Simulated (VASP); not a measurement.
Calculation: LDA (Ceperley-Alder, Perdew-Zunger), VASP's LDA PAW potentials (set 64) (plane waves; VASP).

VASP input:

POSCAR:
```
AlN
1
    0.0000000000     2.1839950000     2.1839950000
    2.1839950000     0.0000000000     2.1839950000
    2.1839950000     2.1839950000     0.0000000000
Al N
1 1
Direct
  0.0000000000   0.0000000000   0.0000000000
  0.7500000000   0.7500000000   0.7500000000
```

**INCAR**
```
LWAVE  =  .FALSE.
ISIF  =  2
NELM  =  100   ! most electronic steps
LCHARG  =  .FALSE.
ISMEAR  =  0
EDIFF  =  1E-6
LASPH  =  .TRUE.   ! aspherical one-centre terms
ALGO  =  Normal
SYSTEM  =  AlN
SIGMA  =  0.01   ! width (eV)
PREC  =  Accurate
ENCUT  =  400   ! plane-wave cut-off (eV)
LREAL  =  .FALSE.   ! projection in real space or not
```

File KPOINTS:
```
Automatic mesh
0
Gamma
9 9 9
0 0 0
```

POTCAR, in this order: Al N (LDA.64 set). Program: vasp_std.

The run wrote:

OSZICAR:
```
       N       E                     dE             d eps       ncg     rms          rms(c)
DAV:   1     0.170366718536E-01    0.17037E-01   -0.36767E+03   656   0.666E+02
DAV:   2    -0.186065455544E+02   -0.18624E+02   -0.17077E+02   720   0.105E+02
DAV:   3    -0.188718816777E+02   -0.26534E+00   -0.26534E+00   720   0.152E+01
DAV:   4    -0.188724530335E+02   -0.57136E-03   -0.57136E-03   792   0.695E-01
DAV:   5    -0.188724533531E+02   -0.31959E-06   -0.31959E-06   744   0.158E-02    0.861E+00
DAV:   6    -0.164508264523E+02    0.24216E+01   -0.14223E+01   560   0.236E+01    0.314E+00
DAV:   7    -0.164014017841E+02    0.49425E-01   -0.66974E-02   592   0.254E+00    0.197E+00
DAV:   8    -0.163723764298E+02    0.29025E-01   -0.26164E-02   688   0.187E+00    0.295E-01
DAV:   9    -0.163723456978E+02    0.30732E-04   -0.32541E-04   776   0.163E-01    0.172E-01
DAV:  10    -0.163723754609E+02   -0.29763E-04   -0.19083E-05   624   0.390E-02    0.449E-02
DAV:  11    -0.163723751977E+02    0.26325E-06   -0.23285E-06   616   0.844E-03
   1 F= -.16372375E+02 E0= -.16372375E+02  d E =-.235816E-25
```

OUTCAR:
```
------------------------ aborting loop because EDIFF is reached ----------------------------------------
  FORCE on cell =-STRESS in cart. coord.  units (eV):
  Direction    XX          YY          ZZ          XY          YZ          ZX
  --------------------------------------------------------------------------------------
  Total       -0.8461529     -0.8461529     -0.8461529      0.0000000      0.0000000      0.0000000
  in kB      -65.0690609    -65.0690609    -65.0690609      0.0000000      0.0000000      0.0000000
  external PRESSURE =     -65.0690609 kB  Pullay stress =       0.0000000 kB
  volume of cell :       20.83
      direct lattice vectors                 reciprocal lattice vectors
     0.000000000  2.183995000  2.183995000    -0.228938253  0.228938253  0.228938253
     2.183995000  0.000000000  2.183995000     0.228938253 -0.228938253  0.228938253
     2.183995000  2.183995000  0.000000000     0.228938253  0.228938253 -0.228938253
  FREE ENERGIE OF THE ION-ELECTRON SYSTEM (eV)
  ---------------------------------------------------
  free  energy   TOTEN  =       -16.3723751977 eV

  energy  without entropy=      -16.3723751977  energy(sigma->0) =      -16.37237520
```
(Selected blocks of OUTCAR.)

OUTCAR:
```
 val. band max:        5.7209672401   @ k =   0.0000   0.0000   0.0000

 cond. band min:       9.1157047468   @ k =   0.4444   0.4444   0.0000


 Fermi energy:         5.7904927284

 k-point     1 :       0.0000    0.0000    0.0000
  band No.  band energies     occupation
      1      -9.1202      2.00000
      2       5.7210      2.00000
      3       5.7210      2.00000
      4       5.7210      2.00000
      5       9.9359      0.00000
      6      18.0445      0.00000
      7      18.0445      0.00000
      8      18.0445      0.00000

 k-point     2 :       0.1111    0.0000    0.0000
  band No.  band energies     occupation
      1      -8.9367      2.00000
      2       4.7425      2.00000
      3       5.6504      2.00000
      4       5.6504      2.00000
      5      10.7018      0.00000
      6      17.5864      0.00000
      7      18.1973      0.00000
      8      18.1973      0.00000

 k-point     3 :       0.2222    0.0000    0.0000
  band No.  band energies     occupation
      1      -8.4192      2.00000
      2       2.9145      2.00000
      3       5.4944      2.00000
      4       5.4944      2.00000
      5      11.8906      0.00000
      6      16.7148      0.00000
      7      18.0093      0.00000
      8      18.0093      0.00000

 k-point     4 :       0.3333    0.0000    0.0000
  band No.  band energies     occupation
      1      -7.6989      2.00000
      2       1.1356      2.00000
      3       5.3362      2.00000
      4       5.3363      2.00000
      5      12.6471      0.00000
      6      15.9733      0.00000
      7      17.2524      0.00000
      8      17.2524      0.00000

 k-point     5 :       0.4444    0.0000    0.0000
  band No.  band energies     occupation
      1      -7.0986      2.00000
      2      -0.0355      2.00000
      3       5.2371      2.00000
      4       5.2371      2.00000
      5      12.9419      0.00000
      6      15.5360      0.00000
      7      16.7414      0.00000
...
```

At this cut-off the stress carries a Pulay error, which pulls relaxed volumes low.

The structure is zinc-blende AlN, which is metastable against wurtzite. Its conduction band minimum lies at X, on the zone boundary, which this k-point mesh misses. The minimum printed above is only the lowest point on the mesh, near X, so the gap read from it is somewhat too wide for this level. The cell was not relaxed at this level. The run is one of a series of settings (GGA removed, POTCAR Al N (LDA.64 set) against the base run), some of them coarse on purpose.
